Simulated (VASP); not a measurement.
# TaMoC (an interface model) in VASP: single point with PBE+D3(BJ)

Aim: the single point of TaMoC (an interface model) with PBE+D3(BJ).

Everything below comes from runs of VASP 6.6.1. Logs are shortened: lines on timing, memory, paths and dates and some standing lists are left out, and cuts for length are marked.

### 1 Starting point

The cell holds a interface, 12 atoms: a = 3.143 Å, b = 3.143 Å, c = 25.595 Å, α = 90.00°, β = 90.00°, γ = 90.00°.

The cell was built by a generator and needn't be a form met in nature.

### 2 Single point, PBE+D3(BJ)

INCAR reads:

```
SYSTEM = TaMoC
  PREC = Accurate
  ENCUT = 520
  EDIFF = 1E-6
  ISMEAR = 1
  SIGMA = 0.1
  LREAL = .FALSE.
  LASPH = .TRUE.
  NELM = 100
  ALGO = Fast
  ISIF = 2
  LWAVE = .FALSE.
  LCHARG = .TRUE.
  LDIPOL = .TRUE.
  IDIPOL = 3
  DIPOL = 0.5 0.5 0.462
  GGA = PE
  IVDW = 12
  LELF = .TRUE.
  LVHAR = .TRUE.
  LVACPOTAV = .TRUE.
  NBANDS = 70
```

KPOINTS reads:

```
regular mesh
0
G
  10 10 1
  0 0 0
```

POSCAR reads:

```
TaMoC
1.0
    3.1426988119      0.0000000000      0.0000000000
    0.0000000000      3.1426988119      0.0000000000
    0.0000000000      0.0000000000     25.5949642280
Ta C Mo
4 4 4
Direct
    0.0000000000      0.0000000000      0.2344211129
    0.5000000000      0.5000000000      0.3196303917
    0.0000000000      0.0000000000      0.4061109897
    0.5000000000      0.5000000000      0.4942578261
    0.5000000000      0.5000000000      0.2344211129
    0.0000000000      0.0000000000      0.3175615886
    0.5000000000      0.5000000000      0.4069314511
    0.0000000000      0.0000000000      0.4900093435
    0.0000000000      0.0000000000      0.5721933086
    0.5000000000      0.5000000000      0.6283028630
    1.0000000000      0.0000000000      0.6930590253
    0.5000000000      0.5000000000      0.7463090707
```

Potentials or basis: VASP PAW PBE potentials, release 64 (Ta_pv, C, Mo_sv).

On the command line:

```console
cat potpaw_PBE.64/Ta_pv/POTCAR potpaw_PBE.64/C/POTCAR potpaw_PBE.64/Mo_sv/POTCAR > POTCAR
mpirun -np 1 vasp_std > vasp.out
```

OUTCAR:

```text
SYSTEM = TaMoC
   PREC = Accurate
   ENCUT = 520
   EDIFF = 1E-6
   ISMEAR = 1
   LREAL = .FALSE.
   LASPH = .TRUE.
   NELM = 100
   ISIF = 2
   GGA = PE
   IVDW = 12
 IVDW          = 12

 ion  position               nearest neighbor table
   1  0.000  0.000  0.234-   6 2.13   5 2.22   5 2.22   5 2.22   5 2.22   2 3.11   2 3.11   2 3.11
                             2 3.11
   2  0.500  0.500  0.320-   5 2.18   6 2.22   6 2.22   6 2.22   6 2.22   7 2.23   1 3.11   1 3.11
                             1 3.11   1 3.11   3 3.14   3 3.14   3 3.14   3 3.14
   3  0.000  0.000  0.406-   8 2.15   7 2.22   7 2.22   7 2.22   7 2.22   6 2.27   2 3.14   2 3.14
                             2 3.14   2 3.14   4 3.17   4 3.17   4 3.17   4 3.17
   4  0.500  0.500  0.494-   8 2.22   8 2.22   8 2.22   8 2.22   7 2.24   9 2.99   9 2.99   9 2.99
                             9 2.99   3 3.17   3 3.17   3 3.17   3 3.17  10 3.43
   5  0.500  0.500  0.234-   2 2.18   1 2.22   1 2.22   1 2.22   1 2.22
   6  0.000  0.000  0.318-   1 2.13   2 2.22   2 2.22   2 2.22   2 2.22   3 2.27
   7  0.500  0.500  0.407-   3 2.22   3 2.22   3 2.22   3 2.22   2 2.23   4 2.24
   8  0.000  0.000  0.490-   9 2.10   3 2.15   4 2.22   4 2.22   4 2.22   4 2.22
   9  0.000  0.000  0.572-   8 2.10  10 2.65  10 2.65  10 2.65  10 2.65   4 2.99   4 2.99   4 2.99
                             4 2.99  11 3.09
  10  0.500  0.500  0.628-   9 2.65   9 2.65   9 2.65   9 2.65  11 2.77  11 2.77  11 2.77  11 2.77
                            12 3.02   4 3.43
  11  0.000  0.000  0.693-  12 2.61  12 2.61  12 2.61  12 2.61  10 2.77  10 2.77  10 2.77  10 2.77
                             9 3.09
  12  0.500  0.500  0.746-  11 2.61  11 2.61  11 2.61  11 2.61  10 3.02

  LATTYP: Found a simple tetragonal cell.
 ALAT       =     3.1426988119
 C/A-ratio  =     8.1442625463

  Lattice vectors:

 A1 = (   3.1426988119,   0.0000000000,   0.0000000000)
 A2 = (   0.0000000000,   3.1426988119,   0.0000000000)
 A3 = (   0.0000000000,   0.0000000000,  25.5949642280)

Analysis of symmetry for initial positions (statically):
=====================================================================
 Subroutine PRICEL returns:
 Original cell was already a primitive cell.

 Routine SETGRP: Setting up the symmetry group for a
 simple tetragonal supercell.

 Subroutine GETGRP returns: Found  8 space group operations
 (whereof  8 operations were pure point group operations)
 out of a pool of 16 trial point group operations.

The static configuration has the point symmetry C_4v.

Analysis of symmetry for dynamics (positions and initial velocities):
=====================================================================
 Subroutine PRICEL returns:
 Original cell was already a primitive cell.

 Routine SETGRP: Setting up the symmetry group for a
 simple tetragonal supercell.

 Subroutine GETGRP returns: Found  8 space group operations
 (whereof  8 operations were pure point group operations)
 out of a pool of 16 trial point group operations.

The dynamic configuration has the point symmetry C_4v.

 Subroutine INISYM returns: Found  8 space group operations
 (whereof  8 operations are pure point group operations),
 and found     1 'primitive' translations

----------------------------------------------------------------------------------------

                                     Primitive cell

  volume of cell :     252.7901

  direct lattice vectors                    reciprocal lattice vectors
     3.142698812  0.000000000  0.000000000     0.318197848  0.000000000  0.000000000
     0.000000000  3.142698812  0.000000000     0.000000000  0.318197848  0.000000000
     0.000000000  0.000000000 25.594964228     0.000000000  0.000000000  0.039070185

  length of vectors
     3.142698812  3.142698812 25.594964228     0.318197848  0.318197848  0.039070185

  position of ions in fractional coordinates (direct lattice)
     0.000000000  0.000000000  0.234421113
     0.500000000  0.500000000  0.319630392
     0.000000000  0.000000000  0.406110990
     0.500000000  0.500000000  0.494257826
     0.500000000  0.500000000  0.234421113
     0.000000000  0.000000000  0.317561589
     0.500000000  0.500000000  0.406931451
     0.000000000  0.000000000  0.490009343
     0.000000000  0.000000000  0.572193309
     0.500000000  0.500000000  0.628302863
     0.000000000  0.000000000  0.693059025
     0.500000000  0.500000000  0.746309071

  ion indices of the primitive-cell ions
   primitive index   ion index
[... 33 lines left out ...]

 Subroutine IBZKPT returns following result:
 ===========================================

 Found     21 irreducible k-points:

 Following reciprocal coordinates:
            Coordinates               Weight
  0.000000  0.000000  0.000000      1.000000
  0.100000  0.000000  0.000000      4.000000
  0.200000  0.000000  0.000000      4.000000
  0.300000  0.000000  0.000000      4.000000
  0.400000  0.000000  0.000000      4.000000
  0.500000  0.000000  0.000000      2.000000
[... 13 lines left out ...]
  0.500000  0.400000  0.000000      4.000000
  0.500000  0.500000  0.000000      1.000000
   k-points           NKPTS =     21   k-points in BZ     NKDIM =     21   number of bands    NBANDS=     70
   number of dos      NEDOS =    301   number of ions     NIONS =     12
   total plane-waves  NPLWV = 110592
   dimension x,y,z NGX =    24 NGY =   24 NGZ =  192
   dimension x,y,z NGXF=    48 NGYF=   48 NGZF=  384
   ions per type =               4   4   4
   NGX,Y,Z   is equivalent  to a cutoff of  12.70, 12.70, 12.47 a.u.
   NGXF,Y,Z  is equivalent  to a cutoff of  25.39, 25.39, 24.94 a.u.
 SYSTEM =  TaMoC
   PREC   = accura    normal or accurate (medium, high low for compatibility)
   ISTART =      0    job   : 0-new  1-cont  2-samecut
   ICHARG =      2    charge: 1-file 2-atom 10-const
   ISPIN  =      1    spin polarized calculation?
   LNONCOLLINEAR =      F non collinear calculations
   LSORBIT =      F    spin-orbit coupling
   LASPH  =      T    aspherical Exc in radial PAW
   ENCUT  =  520.0 eV  38.22 Ry    6.18 a.u.   5.84  5.84 47.59*2*pi/ulx,y,z
   NELM   =    100;   NELMIN=  2; NELMDL= -5     # of ELM steps
   EDIFF  = 0.1E-05   stopping-criterion for ELM
   LREAL  =      F    real-space projection
   EDIFFG = 0.1E-04   stopping-criterion for IOM
   NSW    =      0    number of steps for IOM
   IBRION =     -1    ionic relax: 0-MD 1-quasi-New 2-CG
   NFREE  =      0    steps in history (QN), initial steepest desc. (CG)
   ISIF   =      2    stress and relaxation
   ISYM   =      2    0-nonsym 1-usesym 2-fastsym
   POTIM  = 0.5000    time-step for ionic-motion
   TEBEG  =    0.0;   TEEND  =   0.0 temperature during run
   PSTRESS=    0.0 pullay stress
   NELECT =     116.0000    total number of electrons
   NUPDOWN=      -1.0000    fix difference up-down
   EMIN   =  10.00;   EMAX   =-10.00  energy-range for DOS
   EFERMI =   0.00;   METHOD = LEGACY
   ISMEAR =     1;   SIGMA  =   0.10  broadening in eV -4-tet -1-fermi 0-gaus
   EFERMI_NEDOS =   21; number of points for ismear=-14 and -15
   IALGO  =     68    algorithm
   IMIX   =      4    mixing-type and parameters
     AMIX     =   0.40;   BMIX     =  1.00
     AMIX_MAG =   1.60;   BMIX_MAG =  1.00
  volume/ion in A,a.u.               =      21.07       142.16
  Fermi-wavevector in a.u.,A,eV,Ry     =   1.262721  2.386197 21.694012  1.594465
  Thomas-Fermi vector in A             =   2.396115
   LORBIT       =      0    0 simple, 1 ext, 2 COOP (PROOUT), +10 PAW based schemes
   GGA     = PE    functional components
   LHFCALC =     F    Hartree Fock is set to
   AEXX    =    0.0000 exact exchange contribution
   IVDW    =    12    specifies the selected vdW correction
   LEPSILON=     F    determine dielectric tensor
   LRPA    =     F    only Hartree local field effects (RPA)
 non-spin polarized calculation
 RMM-DIIS sequential band-by-band and
 Methfessel and Paxton  Order N= 1 SIGMA  =   0.10
  energy-cutoff  :      520.00
  volume of cell :      252.79
 maximum number of plane-waves:      6888
 NGX is ok and might be reduce to    24
   NGX = 11   NGY = 11   NGZ = 95

 dipolmoment           0.000000      0.000000     -0.002995 electrons x Angstroem

 number of electron     115.9999995 magnetization

 dipolmoment           0.000000      0.000000      0.027798 electrons x Angstroem

 Free energy of the ion-electron system (eV)
  ---------------------------------------------------
  ext. energy  EPLUGINS =         0.00000000
  ---------------------------------------------------
  free energy    TOTEN  =      -129.55944844 eV

  energy without entropy =     -129.55469131  energy(sigma->0) =     -129.55786273

 E-fermi :   4.5965     XC(G=0):  -8.6865

 val. band max:        4.5903851527   @ k =   0.2000   0.1000   0.0000
 cond. band min:       4.6074051190   @ k =   0.4000   0.1000   0.0000
 fundamental gap:      0.0170199663
 Fermi energy:         4.5964915659

 k-point     1 :       0.0000    0.0000    0.0000
  band No.  band energies     occupation
      1     -56.3904      2.00000
      2     -56.2159      2.00000
      3     -55.9115      2.00000
      4     -55.7994      2.00000
      5     -31.0308      2.00000
      6     -30.8492      2.00000
[... 1522 lines left out ...]
     69       7.4227      0.00000
     70       7.5380      0.00000

------------------------ aborting loop because EDIFF is reached ----------------------------------------

 Edisp (eV)   -5.53432

 E8    (eV) :    -2.6501

  FORCE on cell =-STRESS in cart. coord.  units (eV):
  Direction    XX          YY          ZZ          XY          YZ          ZX
  --------------------------------------------------------------------------------------
  -------------------------------------------------------------------------------------
  Total      -3.59435    -3.59435     0.36930     0.00000     0.00000     0.00000
  in kB     -22.78089   -22.78089     2.34059     0.00000     0.00000     0.00000
  external pressure =      -14.41 kB  Pullay stress =        0.00 kB

 VOLUME and BASIS-vectors are now :
 -----------------------------------------------------------------------------
  energy-cutoff  :      520.00
  volume of cell :      252.79
      direct lattice vectors                 reciprocal lattice vectors
     3.142698812  0.000000000  0.000000000     0.318197848  0.000000000  0.000000000
     0.000000000  3.142698812  0.000000000     0.000000000  0.318197848  0.000000000
     0.000000000  0.000000000 25.594964228     0.000000000  0.000000000  0.039070185

 POSITION                                       TOTAL-FORCE (eV/Angst)
 -----------------------------------------------------------------------------------
      0.00000      0.00000      6.00000         0.000000      0.000000      1.712492
      1.57135      1.57135      8.18093         0.000000     -0.000000      0.000993
      0.00000      0.00000     10.39440         0.000000      0.000000     -0.002689
      1.57135      1.57135     12.65051         0.000000     -0.000000      0.001773
      1.57135      1.57135      6.00000         0.000000      0.000000     -1.762027
      0.00000      0.00000      8.12798        -0.000000      0.000000      0.000170
      1.57135      1.57135     10.41540         0.000000      0.000000      0.009168
      0.00000      0.00000     12.54177         0.000000      0.000000      0.023483
      0.00000      0.00000     14.64527         0.000000      0.000000     -0.029779
      1.57135      1.57135     16.08139         0.000000     -0.000000      0.011477
      0.00000      0.00000     17.73882         0.000000      0.000000      0.000640
      1.57135      1.57135     19.10175         0.000000      0.000000      0.034299
 -----------------------------------------------------------------------------------
    total drift:                                0.000000     -0.000000     -0.000253

  FREE ENERGIE OF THE ION-ELECTRON SYSTEM (eV)
  ---------------------------------------------------
  free  energy   TOTEN  =      -135.0937712617 eV

  energy  without entropy=     -135.0890141325  energy(sigma->0) =     -135.09218555

 vacuum level on the upper side and lower side of the slab         8.294         7.800
```

Run time: 13 min. Hardware: 1 thread of Intel Xeon Platinum 8488C (Sapphire Rapids), shared host; peak memory 0.52 GiB.

Results:

| Item | Value |
| --- | --- |
| Free energy | -135.0938 eV |
| Largest force | 1.762 eV/Å |
| Band gap on the k mesh | none (metal or under the smearing width) |
| Dispersion energy per atom | -0.461 eV |
| Work function of the upper face | 3.70 eV |
| Work function of the lower face | 3.20 eV |

Forces in eV/Å, atoms in the order of the input:
```
Ta   0.000  0.000  1.712
Ta   0.000  0.000  0.001
Ta   0.000  0.000 -0.003
Ta   0.000  0.000  0.002
C    0.000  0.000 -1.762
C    0.000  0.000  0.000
C    0.000  0.000  0.009
C    0.000  0.000  0.023
Mo   0.000  0.000 -0.030
Mo   0.000  0.000  0.011
Mo   0.000  0.000  0.001
Mo   0.000  0.000  0.034
```

Spin-orbit coupling is left out, which matters for the levels of Ta.
